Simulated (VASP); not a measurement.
Here is the system:

```
SnS2
1.0
    1.83542    -3.17905     0.00000
    1.83542     3.17905     0.00000
    0.00000     0.00000     6.24451
Sn S
1 2
Direct
  0.00000   0.00000   0.00000
  0.33333   0.66667   0.23420
  0.66667   0.33333   0.76580
```

Computed with r2SCAN meta-GGA, VASP's PBE PAW potentials (set 64) (plane waves; VASP). Run with 520 eV cut-off, 7×7×4 Γ-centred mesh, Gaussian smearing of 0.050 eV, potentials Sn_d S.

**Question.** Estimate the energy per atom (σ→0).

**Answer.** 
- energy per atom (σ→0) = -14.077 eV/atom

Total energies compare only between runs with the same potentials, cut-off and functional.

The compound is SnS2 in the 1T layered structure. It was relaxed first, which changed the volume by +7 %.
